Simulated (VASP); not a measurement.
```
NaI
1.0
    0.00000     3.20645     3.29158
    3.19370     0.00000     3.29158
    3.19370     3.20645     0.00000
Na I
1 1
Direct
  0.00000   0.00000   0.00000
  0.48676   0.51324   0.51324
```

These are PBE GGA, VASP's PBE PAW potentials (set 64) (plane waves; VASP) values and carry that method's errors. Settings: 400 eV cut-off, 7×7×7 Γ-centred mesh, Gaussian smearing of 0.050 eV, potentials Na_pv I.

Unless said otherwise, spin-orbit coupling is left out, though it shifts the bands of the heavy elements here.

Problem. What does the run give for the energy per atom (σ→0), band gap (on the k-mesh) with the smallest direct gap where there is one?

Solution. 
| Item | Value |
|---|---|
| band gap (on the k-mesh) | 3.64 eV |
| smallest direct gap (on the k-mesh) | 3.64 eV |
| energy per atom (σ→0) | -2.688 eV/atom |

Total energies compare only between runs with the same potentials, cut-off and functional.

The compound is NaI in the rock salt structure. The cell was not relaxed at this level, atoms are displaced from their ideal sites.
